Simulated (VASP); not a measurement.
Calculation: PBEsol GGA, VASP's PBE PAW potentials (set 64) (plane waves; VASP).

VASP ran on this input.

KPOINTS:
```
Automatic mesh
0
Gamma
3 3 3
0 0 0
```

**INCAR**
```
SYSTEM = CrHgF6
PREC = Accurate; ENCUT = 400; LREAL = .False.
LASPH = .True.
EDIFF = 1E-6; NELM = 100; ALGO = Normal
LMAXMIX = 6
ISMEAR = 0; SIGMA = 0.1
GGA = PS
MAGMOM = 6*0.0 3.0 0.0
ISPIN = 2
ISIF = 2
LWAVE = .False.; LCHARG = .False.; LORBIT = 11
```

File POSCAR:
```
CrHgF6
1
    2.6229720000     1.5143730000     4.8643650000
   -2.6229720000     1.5143730000     4.8643650000
    0.0000000000    -3.0287470000     4.8643650000
F Cr Hg
6 1 1
Direct
  0.2385000000   0.6185000000   0.9285000000
  0.9285000000   0.2385000000   0.6185000000
  0.6185000000   0.9285000000   0.2385000000
  0.7615000000   0.3815000000   0.0715000000
  0.0715000000   0.7615000000   0.3815000000
  0.3815000000   0.0715000000   0.7615000000
  0.0000000000   0.0000000000   0.0000000000
  0.5000000000   0.5000000000   0.5000000000
```

POTCAR, in this order: F Cr_pv Hg (PBE.64 set). Program: vasp_std.

**Question.** What will the output report for the number of irreducible k-points (NKPTS), largest plane-wave count, number of space-group operations, FFT grid (NGX, NGY, NGZ)?

**Answer.** 
| Quantity | Value |
|---|---|
| number of irreducible k-points (NKPTS) | 6 |
| largest plane-wave count | 2139 |
| number of space-group operations | 6 |
| FFT grid (NGX, NGY, NGZ) | 40 × 40 × 40 |

The structure comes from a measured CrHgF6 entry of the Crystallography Open Database, whose conditions weren't checked, but the cell was rescaled, so its lattice constants and bond lengths aren't the measured ones. The cell was not relaxed at this level.
